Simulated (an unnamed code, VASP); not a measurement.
## SnTe: VASP beside the unnamed code

One calculation is typed for both programs; each brings its own data sets. How far apart do they land? Of the first pair: The structure shown is the start of the unnamed-code relaxation below; VASP solves that cell, so the two are compared at the walk's first step.

Calculated with the unnamed code; plane waves, with VASP 6.6.1 beside it; PBE with D3(BJ).

## Step 1: Set-up

The cell holds 4 atoms: 2 Sn and 2 Te. Cell: a = 4.550 Å, b = 4.370 Å, c = 33.500 Å, α = 90.0°, β = 90.0°, γ = 90.0°. Vacuum lies along c.

As a file:

```cif
data_structure
_symmetry_space_group_name_H-M 'P 1'
_symmetry_Int_Tables_number 1
_cell_length_a 4.5500
_cell_length_b 4.3700
_cell_length_c 33.5000
_cell_angle_alpha 90.000
_cell_angle_beta 90.000
_cell_angle_gamma 90.000
_cell_volume 666.10
loop_
_atom_site_label
_atom_site_type_symbol
_atom_site_fract_x
_atom_site_fract_y
_atom_site_fract_z
_atom_site_occupancy
Sn1 Sn 0.09000 0.25000 0.45291 1
Sn2 Sn 0.59000 0.75000 0.54709 1
Te3 Te 0.52000 0.75000 0.46219 1
Te4 Te 0.02000 0.25000 0.53781 1
```

## Step 2: unnamed code: relaxation, PBE with D3(BJ)

The unnamed code runs on its PAW soft_1 files.

The two programs are compared at the cell with which this relaxation starts, whose forces are those of its first step.

Input file input.yaml:

```yaml
crystal:
  lattice:
    - [4.55, 0.0, 0.0]
    - [0.0, 4.37, 0.0]
    - [0.0, 0.0, 33.5]
  atoms:
    - { symbol: Sn, position: [0.09, 0.25, 0.4529134328] }
    - { symbol: Sn, position: [0.59, 0.75, 0.5470865672] }
    - { symbol: Te, position: [0.52, 0.75, 0.4621880597] }
    - { symbol: Te, position: [0.02, 0.25, 0.5378119403] }
  periodic: [true, true, false]
kpoints:
  mp_grid: { grid: [6, 6, 1] }
hamiltonian:
  xc: pbe
  dispersion: d3bj
  pseudopotentials: { kind: paw, paw: { folder: soft_1 } }
scf:
  occupations: { method: fermi_dirac, width: 0.02 }
relax:
  f_tol: 0.01
  max_steps: 100
  cell: {}
```

Launch:

```bash
$ dft run input.yaml --threads 3 --pin off --max-ram 92160MiB --backend cuda --events-out ev --progress --plain --runs-dir out --devices 1 --max-vram 13GiB
```

Numbers of over 12 decimals in the logs are rounded to 6 here.

The log of the run:

```text
GPUs: using 1 of 1 available (devices: 1).
Engine: dft, x86_64-unknown-linux-gnu
Pseudopotentials: kind: paw
Pseudopotential: Sn, paw, valence charge 14, recommended cutoff 420 eV (normal), soft_1/Sn.paw
Pseudopotential: Te, paw, valence charge 16, recommended cutoff 420 eV (normal), soft_1/Te.paw
Functional definition: PBE
  parameter kappa = 0.804
  parameter beta = 0.066725
  exchange = pbe_x(kappa = kappa, mu = beta*pi^2/3)
  correlation = pbe_c(beta = beta)
device memory: the entry about to start is reckoned to put 4.7 GiB on a device that reports 26.8 GiB free (of which the cap on the GPU budget leaves the run 13.0 GiB)
GPU FFT provider: cuFFT
GPU libraries: cuBLAS 13.8.2, cuFFT 12.4.0, cuSOLVER 12.3.4
Crystal: 4 atoms, lattice volume = 666.097 Å³
Basis set: ecut = 420 eV, 13107 PW (Γ), exchange–correlation on 64×60×450 points (8 copies of the dense FFT grid, shifted against one another)
Bands: 36, of which v1, the nominal top of the filled ones, is band 30 counted from 1 (29 counted from 0)
Symmetry: 4 space group operations
Space group: Pmn21 (ITA 31), of the structure as read, at distance tolerance 8.7e-5 Å
k-points: 16 of 36 (time reversal used)
Non-local potential: Sn, projectors of the file, l = 0: 2, l = 1: 2, l = 2: 2, l = 3: 1
Non-local potential: Te, projectors of the file, l = 0: 2, l = 1: 2, l = 2: 2, l = 3: 1
PAW form: soft (Blöchl's): semilocal exchange-correlation on the pseudo side does not see the compensation charge
PAW one-centre angular grid: Sn, 590 points (default); XC on 64 Gauss nodes
PAW one-centre angular grid: Te, 590 points (default); XC on 64 Gauss nodes
Initial density: superposition of atomic densities (neutral atoms: chi_scale 0, normalization atom)
Initial wavefunctions: pseudopotential atomic-orbital guess
GPU buffer pool allocated for 216000 grid points (all kernels)
GPU transforms: local potential and band sums: pruned to the plane-wave sphere, on 32×30×225
Functional: x = pbe(κ = 0.804, μ = 0.219515), c = pbe(β = 0.066725)
iter 1 solved again at ethr=1.25e-3 eV; its pass at ethr=3.10e-3 eV (dr2=7.50e-1 eV) is discarded
SCF iter   1: F=—  HF=-26010.576184 eV  |F-HF|=—  |Δ(HF+E_count)|=         —  Δρ=7.60e-3  dr2=7.70e-1  ethr=1.25e-3  ⟨swp⟩=1.9  Hψ=4942  notcnv=0
preconditioner: auto → Resta (q_TF=auto, 1.827 Å⁻¹)  ε∞=1.7  [insulator: Δε(μ)=1.066 eV  Ē_g=7.963 eV  σ=0.020 eV  W_gap=1.00  n_scr=70 (ndim 8)  ℏωp=6.4 eV  f_vac=0.768  D(μ)=0.00/eV (n_scr^D=0)  ε∞_Penn≈1.7  vacuum switching on, ρ_ref=4.6e-3 e/Å³]
SCF iter   2: F=—  HF=-26010.420853 eV  |F-HF|=—  |Δ(HF+E_count)|=   1.55e-1  Δρ=3.82e-3  dr2=9.82e-2  ethr=1.25e-3  ⟨swp⟩=4.1  Hψ=1020  notcnv=0
SCF iter   3: F=—  HF=-26010.414816 eV  |F-HF|=—  |Δ(HF+E_count)|=   6.04e-3  Δρ=1.72e-3  dr2=2.52e-2  ethr=1.64e-4  ⟨swp⟩=4.6  Hψ=1369  notcnv=0  defer=19
SCF iter   4: F=—  HF=-26010.415076 eV  |F-HF|=—  |Δ(HF+E_count)|=   2.60e-4  Δρ=4.46e-4  dr2=2.98e-3  ethr=4.21e-5  ⟨swp⟩=5.1  Hψ=1267  notcnv=0  defer=20
SCF iter   5: F=—  HF=-26010.414593 eV  |F-HF|=—  |Δ(HF+E_count)|=   4.83e-4  Δρ=1.46e-4  dr2=1.08e-4  ethr=4.97e-6  ⟨swp⟩=3.3  Hψ=1154  notcnv=0  defer=22
SCF iter   6: F=—  HF=-26010.414512 eV  |F-HF|=—  |Δ(HF+E_count)|=   8.11e-5  Δρ=3.76e-5  dr2=9.91e-6  ethr=1.81e-7  ⟨swp⟩=3.0  Hψ=1167  notcnv=0  defer=23
SCF iter   7: F=—  HF=-26010.414818 eV  |F-HF|=—  |Δ(HF+E_count)|=   3.07e-4  Δρ=1.06e-5  dr2=6.15e-7  ethr=1.65e-8  ⟨swp⟩=2.9  Hψ=1153  notcnv=0  defer=23
SCF iter   8: F=-26010.414819 eV  HF=-26010.414819 eV  |F-HF|=2.78e-8  |Δ(HF+E_count)|=   6.54e-7  Δρ=2.75e-6  dr2=5.97e-8  ethr=1.67e-10  ⟨swp⟩=8.1  Hψ=2801  notcnv=0
SCF 1 converged in 8 iterations: F = -26010.414819 eV  dr2 = 5.97e-8
  greatest PAW one-centre occupation: 0.998 electrons in one spin orbital (limit 2), on the Te atom at site 2 (counted from 0), in its partial waves of l = 2
relax step   1: F+E_penalty+E_count = -26010.41481897 eV  Δ(F+E_penalty+E_count) = +0.000e0 eV  max|allowed force component| = 3.555e-1 eV/Å  Δτ_max = 0.0000 Å  P = +2.713 N/m  Ω = 666.097 Å³  fix = [c, alpha, beta]  reactions: c +0.000 N/m  (8 SCF iters, dr2 threshold 1.00e-7 eV, accepted)
[...]
relax step   6: F+E_penalty+E_count = -26010.63370985 eV  Δ(F+E_penalty+E_count) = -3.058e-4 eV  max|allowed force component| = 3.017e-3 eV/Å  Δτ_max = 0.0074 Å  P = +0.034 N/m  Ω = 711.200 Å³  energy of the carried Pulay correction = -9.253e-4 eV  fix = [c, alpha, beta]  reactions: c +0.000 N/m  (6 SCF iters, dr2 threshold 1.34e-8 eV, accepted)
[...]
relax step   7: F+E_penalty+E_count = -26010.63454450 eV  Δ(F+E_penalty+E_count) = -8.346e-4 eV  max|allowed force component| = 3.083e-3 eV/Å  Δτ_max = 0.0000 Å  P = +0.031 N/m  Ω = 711.200 Å³  fix = [c, alpha, beta]  reactions: c +0.000 N/m  stress off target by 3.22e-2 N/m on what of the cell is left free  SCF on the basis re-selected at this cell (its energy is not comparable with the rows above)  (7 SCF iters)
basis re-selected at this cell: Δ(F+E_penalty+E_count) = -8.346e-4 eV, ΔP = -0.002 N/m vs the last step (what re-selecting the basis moved, of the pressure what is left beyond the Pulay correction that the steps carried, after the strain that the cell walked since its last selection, with what the two solves' SCF thresholds leave and, on support functions, any second-order correction that the steps lacked; it is no measure of the basis error at this ecutwfc). The dense FFT grid was sized anew with the basis: this SCF ran on 32×32×225 points, the steps before it on 32×30×225, so part of this shift can come from that change (see relax.cell in the input reference). [rest of the remark cut]
SCF converged after 7 iterations
Free energy (F): -26010.634545 eV
Harris-Foulkes:  -26010.634544 eV  (|F-HF|=2.05e-9)
Internal energy: -26010.634545 eV  (E = F + TS)
E sigma→0 (E₀):  -26010.634545 eV
Fermi energy:    -3.786396 eV
--- Per-component energies (eV) ---
  E_band       = -1508.721723
  E_kinetic    = 674.442605
  E_local      = -106762.900325  (includes V_loc(G=0)·N_el)
  E_nonlocal   = 422.168262
  E_hartree    = 52977.439157
  E_xc         = -494.333159
  E_vxc        = -360.708195  (∫ρ·V_xc dr)
  E_paw        = -18079.536960  (= ΣΔE_a)
  E_vpaw       = -1436.603251  (= ΣTr[D̂ρ^β])
  E_aug_tail   = 0.000765  (compensation charges beyond the density's cutoff)
  E_ewald      = 45253.134595
  E_disp       = -1.049482  (pairwise vdW)
  E_smearing   = -0.000000  (= −TS)
  E_closure    = 0.000000  (closes the sum)
  Σ components = -26010.634545   (vs F -26010.634545, Δ=0.00e0)
--- Forces (eV/Å), atoms counted from 1 ---
  atom   1  Sn     0.00308313    -0.00000000     0.00245569
  atom   2  Sn     0.00308313    -0.00000000    -0.00245569
  atom   3  Te    -0.00308314     0.00000000    -0.00160237
  atom   4  Te    -0.00308314     0.00000000     0.00160237
  max |Σ_I F_I| component: 1.80e-8 eV/Å
--- 2D stress c σ (N/m, compression-positive) ---
        0.030193      -0.000000       0.000000
       -0.000000       0.032218       0.000000
        0.000000       0.000000       0.000000
  P = ½ c Tr σ = 0.0312 N/m
--- Band table (eV; the first three rows and the last of 16) ---
  k-point 0: bands = [... 26 lower, -7.0466, -5.9654, -5.9441, -5.1056, -2.8569, -1.5420 (-1.5420°), -0.9968 (-0.9968°), -0.6924 (-0.6924°), ... 2 higher]
  k-point 1: bands = [... 26 lower, -6.7310, -5.8947, -5.4051, -5.1787, -2.8843, -1.7486 (-1.7486°), -1.5305 (-1.5305°), -1.1920 (-1.1920°), ... 2 higher]
  k-point 2: bands = [... 26 lower, -6.2535, -5.6155, -5.3526, -4.6085, -3.0633, -2.7680, -2.7235, -1.9929, ... 2 higher]
  k-point 15: bands = [... 26 lower, -7.4483, -7.4483, -5.9920, -5.9920, -1.5903, -1.5903, -0.4089, -0.4089, ... 2 higher]
  ° read free of the cell's end (the report's vacuum.weakly_bound_levels)
--- Relaxed structure (6 steps of the walk, 6 accepted, 1 SCFs on fresh bases) ---
  F+E_penalty+E_count = -26010.63454450 eV   max|allowed force component| = 3.083e-3 eV/Å   (the final SCF, on the basis selected at the relaxed cell)
  cell:  # Å, volume = 711.2002 Å³
    - [4.671245, 0.0, 0.0]
    - [0.0, 4.544796, 0.0]
    - [0.0, 0.0, 33.5]
  atoms:
    - { symbol: Sn, position: [0.081130, 0.250000, 0.459188] }
    - { symbol: Sn, position: [0.581130, 0.750000, 0.540812] }
    - { symbol: Te, position: [0.528870, 0.750000, 0.453666] }
    - { symbol: Te, position: [0.028870, 0.250000, 0.546334] }
```

The job ended after 15 s (1 × NVIDIA H100 80GB HBM3 (shared by up to 6 runs) with 3 threads of AMD EPYC 7R13 (Zen 3), shared host; peak memory 1.1 GiB).

In the SCF lines HF is the Harris–Foulkes energy and dr2 the Hartree energy of the density residual, in eV; the loop may stop once dr2 is under the threshold and the program's other checks hold. Hψ counts applications of the Hamiltonian.

## Step 3: VASP: single point, PBE with D3(BJ), start cell, pair 1

The same cell, functional, mesh and smearing now go to VASP, with its own data sets.

Lines of VASP's logs that name or quote its potential files are left out.

Input file INCAR:

```
SYSTEM = SnTe
PREC = Accurate
ENCUT = 400
EDIFF = 1E-06
NELM = 120
ISMEAR = -1
SIGMA = 0.02
LREAL = .FALSE.
ALGO = Normal
GGA = PE
IVDW = 12
NBANDS = 26
LORBIT = 11
LWAVE = .FALSE.
LCHARG = .FALSE.
ISIF = 2
LDIPOL = .TRUE.
IDIPOL = 3
DIPOL = 0.5 0.5 0.5
LVHAR = .TRUE.
LASPH = .TRUE.
GGA_COMPAT = .FALSE.
EFERMI = MIDGAP
NELMDL = -8
KPAR = 2
```

Input file POSCAR:

```
SnTe
1.0
    4.5500000000      0.0000000000      0.0000000000
    0.0000000000      4.3700000000      0.0000000000
    0.0000000000      0.0000000000     33.5000000000
Sn Te
2 2
Direct
    0.0900000000      0.2500000000      0.4529134328
    0.5900000000      0.7500000000      0.5470865672
    0.5200000000      0.7500000000      0.4621880597
    0.0200000000      0.2500000000      0.5378119403
```

Input file KPOINTS:

```
Automatic mesh
0
Gamma
6 6 1
0 0 0
```

PAW data sets: Sn_d and Te (PBE family, release 64).

Launch:

```bash
$ mpirun -np 2 vasp_std
```

The log of the run:

```text
[banner, memory and clock lines left out]
running    2 mpi-ranks, on    1 nodes
 distrk:  each k-point on    1 cores,    2 groups
 distr:  one band on    1 cores,    1 groups

 POSCAR found type information on POSCAR SnTe
 POSCAR found :  2 types and       4 ions
 LDA part: xc-table for (Slater+PW92), standard interpolation
 POSCAR, INCAR and KPOINTS ok, starting setup
 FFT: planning ... GRIDC
 FFT: planning ... GRID_SOFT
 FFT: planning ... GRID
 WAVECAR not read
 entering main loop
       N       E                     dE             d eps       ncg     rms          rms(c)
DAV:   1     0.235298401349E+03    0.23530E+03   -0.14798E+04  1104   0.935E+02
DAV:   2     0.913229241192E+01   -0.22617E+03   -0.22294E+03  1014   0.238E+02
DAV:   3    -0.140566325190E+02   -0.23189E+02   -0.23124E+02  1074   0.908E+01
DAV:   4    -0.147721026001E+02   -0.71547E+00   -0.71463E+00  1092   0.192E+01
DAV:   5    -0.147884413562E+02   -0.16339E-01   -0.16337E-01  1142   0.300E+00
DAV:   6    -0.147891308647E+02   -0.68951E-03   -0.68950E-03  1280   0.538E-01
DAV:   7    -0.147891469807E+02   -0.16116E-04   -0.16116E-04  1276   0.730E-02
DAV:   8    -0.147891475425E+02   -0.56188E-06   -0.56183E-06  1038   0.122E-02    0.691E+00
DAV:   9    -0.146346651935E+02    0.15448E+00   -0.33425E-01   974   0.298E+00    0.444E+00
DAV:  10    -0.146094556522E+02    0.25210E-01   -0.25779E-01   934   0.217E+00    0.629E-01
DAV:  11    -0.146008200242E+02    0.86356E-02   -0.37973E-02   902   0.110E+00    0.686E-01
DAV:  12    -0.146007320531E+02    0.87971E-04   -0.26714E-03  1010   0.240E-01    0.518E-01
DAV:  13    -0.145978305697E+02    0.29015E-02   -0.21439E-03   970   0.153E-01    0.199E-01
DAV:  14    -0.145966878275E+02    0.11427E-02   -0.13217E-03  1016   0.167E-01    0.480E-02
[...]
DAV:  20    -0.145976749873E+02   -0.61029E-04   -0.44409E-06   880   0.836E-03    0.369E-02
DAV:  21    -0.145976961820E+02   -0.21195E-04   -0.24262E-07   706   0.371E-03    0.316E-02
DAV:  22    -0.145977426248E+02   -0.46443E-04   -0.46949E-06   744   0.108E-02    0.109E-02
DAV:  23    -0.145977552930E+02   -0.12668E-04   -0.16960E-06   704   0.600E-03    0.163E-03
DAV:  24    -0.145977617150E+02   -0.64220E-05   -0.31976E-07   682   0.274E-03    0.827E-04
DAV:  25    -0.145977738202E+02   -0.12105E-04   -0.51787E-07   648   0.280E-03    0.321E-03
DAV:  26    -0.145977751341E+02   -0.13139E-05   -0.11106E-07   702   0.183E-03    0.312E-03
DAV:  27    -0.145977756900E+02   -0.55594E-06   -0.30406E-08   600   0.921E-04
   1 F= -.15690147E+02 E0= -.15690147E+02  d E =-.936353E-09
```

OUTCAR, selected parts (step 3):

```text
ion  position               nearest neighbor table
   1  0.090  0.250  0.453-   4 2.86   3 2.95   3 2.95   3 3.41   3 3.41
   2  0.590  0.750  0.547-   3 2.86   4 2.95   4 2.95   4 3.41   4 3.41
   3  0.520  0.750  0.462-   2 2.86   1 2.95   1 2.95   1 3.41   1 3.41
   4  0.020  0.250  0.538-   1 2.86   2 2.95   2 2.95   2 3.41   2 3.41

  LATTYP: Found a simple orthorhombic cell.
 ALAT       =     4.3700000000
 B/A-ratio  =     1.0411899314
 C/A-ratio  =     7.6659038902

 Subroutine GETGRP returns: Found  4 space group operations
 (whereof  1 operations were pure point group operations)

The static configuration has the point symmetry C_1 .
 The point group associated with its full space group is C_2v.

 Found     16 irreducible k-points:

   k-points           NKPTS =     16   k-points in BZ     NKDIM =     16   number of bands    NBANDS=     26

   dimension x,y,z NGX =    30 NGY =   30 NGZ =  224
   dimension x,y,z NGXF=    60 NGYF=   60 NGZF=  448

   ENCUT  =  400.0 eV  29.40 Ry    5.42 a.u.   7.42  7.13 54.63*2*pi/ulx,y,z

   NELECT =      40.0000    total number of electrons

 k-points in reciprocal lattice and weights: Automatic mesh
   0.00000000  0.00000000  0.00000000       0.028
   0.16666667  0.00000000  0.00000000       0.056
   0.33333333  0.00000000  0.00000000       0.056
   0.50000000  0.00000000  0.00000000       0.028
   0.00000000  0.16666667  0.00000000       0.056
   0.16666667  0.16666667  0.00000000       0.111
   0.33333333  0.16666667  0.00000000       0.111
   0.50000000  0.16666667  0.00000000       0.056
   0.00000000  0.33333333  0.00000000       0.056
[...]
0.33333333  0.50000000  0.00000000       0.056
   0.50000000  0.50000000  0.00000000       0.028

 dipolmoment           0.000000      0.000000      0.000000 electrons x Angstroem

 average (electrostatic) potential at core
       1-109.0651       2-109.0651       3 -96.3268       4 -96.3268

 E-fermi :  -1.7463

 k-point     1 :       0.0000    0.0000    0.0000
  band No.  band energies     occupation
    ...
     16      -5.2758      2.00000
     17      -5.1799      2.00000
     18      -3.7962      2.00000
     19      -3.7874      2.00000
     20      -2.1013      2.00000
     21      -1.3947      0.00000
     22       0.3279      0.00000
     23       1.0356      0.00000
     24       1.3492      0.00000
     25       1.6175      0.00000
    ...

 k-point     2 :       0.1667    0.0000    0.0000
  band No.  band energies     occupation
    ...
     16      -4.9849      2.00000
     17      -4.8377      2.00000
     18      -3.6559      2.00000
     19      -3.1349      2.00000
     20      -2.4510      2.00000
     21      -1.1743      0.00000
     22       0.3499      0.00000
     23       0.7356      0.00000
     24       0.7635      0.00000
     25       1.5289      0.00000
    ...

 k-point     3 :       0.3333    0.0000    0.0000
  band No.  band energies     occupation
    ...
     16      -4.4411      2.00000
     17      -4.1133      2.00000
     18      -3.4478      2.00000
     19      -3.1060      2.00000
     20      -2.1597      2.00000
     21      -0.8794      0.00000
     22      -0.5986      0.00000
     23      -0.3337      0.00000
     24       0.6094      0.00000
     25       0.7349      0.00000
    ...

 Edisp (eV)   -1.09237

  Total       3.31360     3.39124     1.95290     0.00000     0.00000     0.00000
  in kB       7.97026     8.15702     4.69734     0.00000     0.00000     0.00000
  external pressure =        6.94 kB  Pullay stress =        0.00 kB

  energy-cutoff  :      400.00
  volume of cell :      666.10
      direct lattice vectors                 reciprocal lattice vectors
     4.550000000  0.000000000  0.000000000     0.219780220  0.000000000  0.000000000
     0.000000000  4.370000000  0.000000000     0.000000000  0.228832952  0.000000000
     0.000000000  0.000000000 33.500000000     0.000000000  0.000000000  0.029850746

 POSITION                                       TOTAL-FORCE (eV/Angst)
 -----------------------------------------------------------------------------------
      0.40950      1.09250     15.17260        -0.280110      0.000000     -0.338180
      2.68450      3.27750     18.32740        -0.280110      0.000000      0.338180
      2.36600      3.27750     15.48330         0.280110      0.000000     -0.365290
      0.09100      1.09250     18.01670         0.280110      0.000000      0.365290
 -----------------------------------------------------------------------------------
    total drift:                               -0.001713      0.000000      0.000007

  FREE ENERGIE OF THE ION-ELECTRON SYSTEM (eV)
  ---------------------------------------------------
  free  energy   TOTEN  =       -15.6901471905 eV

  energy  without entropy=      -15.6901471895  energy(sigma->0) =      -15.69014719

 vacuum level on the upper side and lower side of the slab         1.980         1.980

 total charge
# of ion       s       p       d       tot
------------------------------------------
    1        1.348   0.823   9.984  12.154
    2        1.348   0.823   9.984  12.154
    3        1.379   2.011   0.029   3.419
    4        1.379   2.011   0.029   3.419
--------------------------------------------------
tot          5.453   5.667  20.025  31.145

[... 3 further parts left out ...]
```

## Step 4: Side by side

Known differences besides the potentials themselves: the unnamed code cuts the interaction across the vacuum, VASP repeats the sheet with a dipole correction (LDIPOL); the data sets hold 60 valence electrons in the unnamed code (on its PAW soft_1 files) and 40 in VASP; the cutoff is 420 eV in the unnamed code and 400 eV in VASP. Total energies have different zeros and are not compared.

Forces (eV/Å; atoms numbered as in POSCAR):

```
atom        unnamed x, y, z           VASP x, y, z
 Sn1  -0.271, 0.000, -0.323  -0.280, 0.000, -0.338
 Sn2   -0.271, 0.000, 0.323   -0.280, 0.000, 0.338
 Te3   0.271, 0.000, -0.355   0.280, 0.000, -0.365
 Te4    0.271, 0.000, 0.355    0.280, 0.000, 0.365
```

The forces differ by 9.2 meV/Å r.m.s., which is 3.6 % of the r.m.s. force of 0.260 eV/Å (both taken over all components). Where the cell holds vacuum, a pressure given here is an average over it and none of the material.

## Step 5: unnamed code: relaxation, PBE with D3(BJ)

This run makes the geometry at which the two programs are then compared.

The structure compared here is the end of the unnamed-code relaxation.

This is the run of step 2 again, met here at its other cell.

(Part 1 of 2 ends here.)

[Lines on the potential files, build, host, timing and source positions are cut from VASP's logs without a mark.]

[Logs are printed without paths, hosts, clocks, repeated set-up lines and the standing remarks that a program may print on its own settings, such as how far it seeks lower states.]

[Hosts, paths, dates, database ids (printed as entryN), source tags and the programs' standing remarks are cut or masked in the printed files.]

[VASP runs that did not converge can be left out without a line of their own.]
